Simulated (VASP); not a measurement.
Here is the system:

```
CELL_PARAMETERS angstrom
      1.49891    -2.59619     0.00000
      1.49891     2.59619     0.00000
      0.00000     0.00000     3.23840
ATOMIC_POSITIONS crystal
  Al 0.00000 0.00000 0.00000
  B  0.33333 0.66667 0.50000
  B  0.66667 0.33333 0.50000
```

Computed with PBEsol GGA, VASP's PBE PAW potentials (set 64) (plane waves; VASP). Run with 600 eV cut-off, 12×12×10 Γ-centred mesh, first-order Methfessel-Paxton smearing of 0.10 eV, potentials Al B.

Problem. Give the stress tensor in GPa (positive for a compressed cell).

Solution. 
```
0.01  0.00  0.00
0.00  0.01  0.00
0.00  0.00  3.56
```
The pressure is its mean diagonal, 1.19 GPa.

The compound is AlB2 in the AlB2 type structure. This cell was strained or had an atom moved on purpose. The electron count is odd and the run is not spin-polarised, which forces a metal.
